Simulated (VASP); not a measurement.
Computed with PBEsol GGA, VASP's PBE PAW potentials (set 64) (plane waves; VASP). For the alloy's cell: Run with 400 eV cut-off, 7×7×2 Γ-centred mesh, tetrahedra with Blöchl corrections, potentials Cd Te S.

```csv
end member,E (eV/atom),V (Å³/atom),gap (eV)
CdS (zinc blende),-3.4060,24.72,1.01
CdTe (zinc blende),-2.7442,34.08,0.66
```

An ordered cell with a fraction 0.75 of the second end member relaxes to

Space group R3m, hexagonal axes (No. 160); a = 4.4699 Å, b = 4.4699 Å, c = 43.7948 Å, α = 90.00°, β = 90.00°, γ = 120.00°

```json
[
 {"atom": "Cd", "site": "3a", "symmetry": "3m", "x": "0.0000", "y": "0.0000", "z": "0.0059"},
 {"atom": "Cd", "site": "3a", "symmetry": "3m", "x": "0.0000", "y": "0.0000", "z": "0.2520"},
 {"atom": "Cd", "site": "3a", "symmetry": "3m", "x": "0.0000", "y": "0.0000", "z": "0.4983"},
 {"atom": "Cd", "site": "3a", "symmetry": "3m", "x": "0.0000", "y": "0.0000", "z": "0.7442"},
 {"atom": "Te", "site": "3a", "symmetry": "3m", "x": "0.0000", "y": "0.0000", "z": "0.3157"},
 {"atom": "Te", "site": "3a", "symmetry": "3m", "x": "0.0000", "y": "0.0000", "z": "0.5620"},
 {"atom": "Te", "site": "3a", "symmetry": "3m", "x": "0.0000", "y": "0.0000", "z": "0.8083"},
 {"atom": "S", "site": "3a", "symmetry": "3m", "x": "0.0000", "y": "0.0000", "z": "0.0635"}
]
```
(The calculation used a cell of 8 atoms; values per cell refer to that cell.)

Unless said otherwise, spin-orbit coupling is left out, though it shifts the bands of the heavy elements here.

### Question
Estimate the mixing energy, the deviation from a linear volume and the gap.

### Answer
Its energy is -2.8742 eV/atom, so the mixing energy is 36 meV/atom. The volume of 31.57 Å³/atom lies -0.5 % from the linear mean. The gap is 0.21 eV against a linear mean of 0.75 eV, a bowing parameter of 2.8 eV for this ordering.
